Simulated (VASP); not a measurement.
Calculation: PBEsol GGA, VASP's PBE PAW potentials (set 64) (plane waves; VASP).

A VASP calculation is set up with these files.

**KPOINTS**
```
Automatic mesh
0
Gamma
8 8 8
0 0 0
```

POSCAR:
```
CdCl2
1
    1.9085260786     1.1018884219     6.0615308499
   -1.9085260786     1.1018884219     6.0615308499
    0.0000000000    -2.2037758614     6.0615308513
Cd Cl
1 2
Direct
  0.0000000000   0.0000000000   0.0000000000
  0.7454631069   0.7454631069   0.7454631069
  0.2545368931   0.2545368931   0.2545368931
```

**INCAR**
```
SYSTEM = CdCl2
PREC = Accurate; ENCUT = 400; LREAL = .FALSE.
LASPH = .TRUE.
EDIFF = 1E-7; NELM = 100; ALGO = Normal
LMAXMIX = 4
ISMEAR = -5
GGA = PS
ISIF = 2
LWAVE = .FALSE.; LCHARG = .TRUE.; LORBIT = 11
NEDOS = 601
LEFG = .TRUE.
```

POTCAR, in this order: Cd Cl (PBE.64 set). Program: vasp_std.

The run wrote:

### OUTCAR
```
 ion  position               nearest neighbor table
   1  0.000  0.000  0.000-   2 2.63   3 2.63   2 2.63   2 2.63   3 2.63   3 2.63
   2  0.745  0.745  0.745-   1 2.63   1 2.63   1 2.63
   3  0.255  0.255  0.255-   1 2.63   1 2.63   1 2.63
  LATTYP: Found a trigonal (rhomboedric) cell.
 ALAT       =     6.4497120968
 COS(alpha) =     0.8248760382
 Subroutine PRICEL returns:
 Original cell was already a primitive cell.
 Subroutine GETGRP returns: Found 12 space group operations
The static configuration has the point symmetry D_3d.
The dynamic configuration has the point symmetry D_3d.
 Subroutine INISYM returns: Found 12 space group operations
 Subroutine IBZKPT returns following result:
 Found     65 irreducible k-points:

 Following reciprocal coordinates:
            Coordinates               Weight
  0.000000  0.000000  0.000000      1.000000
  0.125000 -0.000000  0.000000      6.000000
  0.250000 -0.000000  0.000000      6.000000
  0.375000 -0.000000  0.000000      6.000000
  0.500000 -0.000000  0.000000      3.000000
  0.125000  0.125000  0.000000      6.000000
  0.250000  0.125000  0.000000     12.000000
  0.375000  0.125000  0.000000     12.000000
  0.500000  0.125000  0.000000     12.000000
 -0.375000  0.125000  0.000000     12.000000
 -0.250000  0.125000  0.000000     12.000000
 -0.125000  0.125000  0.000000      6.000000
  0.250000  0.250000  0.000000      6.000000
  0.375000  0.250000  0.000000     12.000000
  0.500000  0.250000  0.000000     12.000000
 -0.375000  0.250000  0.000000     12.000000
 -0.250000  0.250000  0.000000      6.000000
  0.375000  0.375000  0.000000      6.000000
  0.500000  0.375000  0.000000     12.000000
 -0.375000  0.375000  0.000000      6.000000
  0.500000  0.500000  0.000000      3.000000
  0.125000  0.125000  0.125000      2.000000
...
```

### OSZICAR
```
       N       E                     dE             d eps       ncg     rms          rms(c)
DAV:   1     0.164319930119E+03    0.16432E+03   -0.11409E+04  2234   0.112E+03
DAV:   2     0.261327864805E+00   -0.16406E+03   -0.16133E+03  2755   0.293E+02
DAV:   3    -0.888492668114E+01   -0.91463E+01   -0.91313E+01  2535   0.738E+01
DAV:   4    -0.897533625836E+01   -0.90410E-01   -0.90392E-01  3114   0.750E+00
DAV:   5    -0.897657779798E+01   -0.12415E-02   -0.12415E-02  2880   0.792E-01    0.898E+00
DAV:   6    -0.846210081346E+01    0.51448E+00   -0.11423E+00  3124   0.156E+01    0.722E+00
DAV:   7    -0.842615006640E+01    0.35951E-01   -0.33838E-01  2852   0.487E+00    0.323E+00
DAV:   8    -0.842360786400E+01    0.25422E-02   -0.70452E-02  2679   0.348E+00    0.615E-01
DAV:   9    -0.842263605756E+01    0.97181E-03   -0.66398E-03  2738   0.124E+00    0.205E-01
DAV:  10    -0.842276327394E+01   -0.12722E-03   -0.73992E-04  2729   0.202E-01    0.400E-02
DAV:  11    -0.842275411595E+01    0.91580E-05   -0.15183E-04  2752   0.176E-01    0.264E-02
DAV:  12    -0.842277006449E+01   -0.15949E-04   -0.22332E-05  2835   0.389E-02    0.771E-03
DAV:  13    -0.842277027821E+01   -0.21372E-06   -0.59201E-07  2873   0.762E-03    0.368E-03
DAV:  14    -0.842277092631E+01   -0.64811E-06   -0.89538E-07  2759   0.736E-03    0.108E-03
DAV:  15    -0.842277090135E+01    0.24959E-07   -0.27993E-08  2132   0.205E-03
   1 F= -.84227709E+01 E0= -.84227709E+01  d E =0.000000E+00
```

OUTCAR:
```
------------------------ aborting loop because EDIFF is reached ----------------------------------------
  FORCE on cell =-STRESS in cart. coord.  units (eV):
  Direction    XX          YY          ZZ          XY          YZ          ZX
  --------------------------------------------------------------------------------------
  Total        0.0044567      0.0044567     -0.0400325     -0.0000000     -0.0000000      0.0000000
  in kB        0.0933587      0.0933587     -0.8385989     -0.0000000     -0.0000000      0.0000000
  external PRESSURE =      -0.2172939 kB  Pullay stress =       0.0000000 kB
  volume of cell :       76.48
      direct lattice vectors                 reciprocal lattice vectors
     1.908526079  1.101888422  6.061530850     0.261982273  0.151255529  0.054991601
    -1.908526079  1.101888422  6.061530850    -0.261982273  0.151255529  0.054991601
     0.000000000 -2.203775861  6.061530851     0.000000000 -0.302511058  0.054991625
  FREE ENERGIE OF THE ION-ELECTRON SYSTEM (eV)
  ---------------------------------------------------
  free  energy   TOTEN  =        -8.4227709014 eV

  energy  without entropy=       -8.4227709014  energy(sigma->0) =       -8.42277090

 total charge

# of ion       s       p       d       tot
------------------------------------------
    1        0.338   0.253   9.614  10.206
    2        1.594   3.478   0.000   5.072
    3        1.594   3.478   0.000   5.072
--------------------------------------------------
tot          3.526   7.210   9.614  20.350

 Electric field gradients after diagonalization (V/A^2)
 (convention: |V_zz| > |V_xx| > |V_yy|)
----------------------------------------------------------------------
 ion       V_xx      V_yy      V_zz     asymmetry (V_yy - V_xx)/ V_zz
----------------------------------------------------------------------
   1     -10.668   -10.668    21.336       0.000
   2      15.090    15.090   -30.181       0.000
   3      15.090    15.090   -30.181       0.000
```
(Selected blocks of OUTCAR.)

OUTCAR:
```
 val. band max:       -0.6014625960   @ k =   0.5000   0.5000   0.0000

 cond. band min:       2.9427544777   @ k =   0.0000   0.0000   0.0000


 Fermi energy:        -0.5682973704

 k-point     1 :       0.0000    0.0000    0.0000
  band No.  band energies     occupation
      1     -14.3419      2.00000
      2     -13.6345      2.00000
      3      -7.0903      2.00000
      4      -7.0903      2.00000
      5      -6.9129      2.00000
      6      -6.6296      2.00000
      7      -6.6296      2.00000
      8      -3.5992      2.00000
      9      -1.2108      2.00000
     10      -1.2108      2.00000
     11      -0.8885      2.00000
     12      -0.6871      2.00000
     13      -0.6871      2.00000
     14       2.9428      0.00000
     15       5.5201      0.00000
     16       8.5405      0.00000
     17       8.5405      0.00000

 k-point     2 :       0.1250   -0.0000    0.0000
  band No.  band energies     occupation
      1     -14.2694      2.00000
      2     -13.6371      2.00000
      3      -7.0577      2.00000
      4      -7.0405      2.00000
      5      -6.8651      2.00000
      6      -6.6463      2.00000
      7      -6.6320      2.00000
      8      -3.5902      2.00000
      9      -1.6571      2.00000
     10      -1.3289      2.00000
     11      -1.1050      2.00000
     12      -0.8231      2.00000
     13      -0.7182      2.00000
     14       3.4699      0.00000
     15       6.0527      0.00000
     16       7.7691      0.00000
     17       8.7901      0.00000

 k-point     3 :       0.2500   -0.0000    0.0000
  band No.  band energies     occupation
      1     -14.0837      2.00000
      2     -13.6454      2.00000
      3      -6.9990      2.00000
      4      -6.9399      2.00000
      5      -6.7314      2.00000
      6      -6.6821      2.00000
      7      -6.6110      2.00000
      8      -3.6259      2.00000
      9      -2.3900      2.00000
     10      -1.7887      2.00000
     11      -1.6323      2.00000
...
```

The structure comes from a computed database's CdCl2 entry (R-3m); how it stands against other phases isn't given here. It was relaxed first.
